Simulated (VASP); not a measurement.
A run of VASP 6.6.1:

The input INCAR:

```
SYSTEM = Ti2BN
PREC = Normal
ENCUT = 520
EDIFF = 1E-4
ISMEAR = 0
SIGMA = 0.15
LREAL = .FALSE.
LASPH = .TRUE.
NELM = 60
ALGO = Fast
ISIF = 3
LWAVE = .FALSE.
LCHARG = .FALSE.
GGA = PE
IBRION = 2
NSW = 24
EDIFFG = -0.08
```

File KPOINTS:

```
Automatic mesh
0
G
  6 6 3
  0 0 0
```

Contents of POSCAR:

```
Ti2BN
1.0
    2.7900579300      0.0000000000      0.0000000000
    0.0000000000      2.7900579300      0.0000000000
    0.0000000000      0.0000000000      6.0762864400
Ti B N
2 1 1
Direct
    0.5000000000      0.5000000000      0.2162800000
    0.5000000000      0.5000000000      0.7837200000
    0.0000000000      0.0000000000      0.5000000000
    0.0000000000      0.0000000000      0.0000000000
```

Potentials or basis: VASP PAW PBE potentials, release 64 (Ti_sv, B, N).

Run with:

```bash
$ cat potpaw_PBE.64/Ti_sv/POTCAR potpaw_PBE.64/B/POTCAR potpaw_PBE.64/N/POTCAR > POTCAR
$ mpirun -np 1 vasp_std > vasp.out
```

Hardware: 1 thread of Intel(R) Xeon(R) 6975P-C (Granite Rapids), with other jobs on the host.

Problem. How long does it take, and how much memory?

Solution. Wall time 29 s on 1 thread of Intel(R) Xeon(R) 6975P-C (Granite Rapids), on a shared host, peak memory 0.14 GiB. Counts: scf iterations 74, k points 20, ion steps 7.
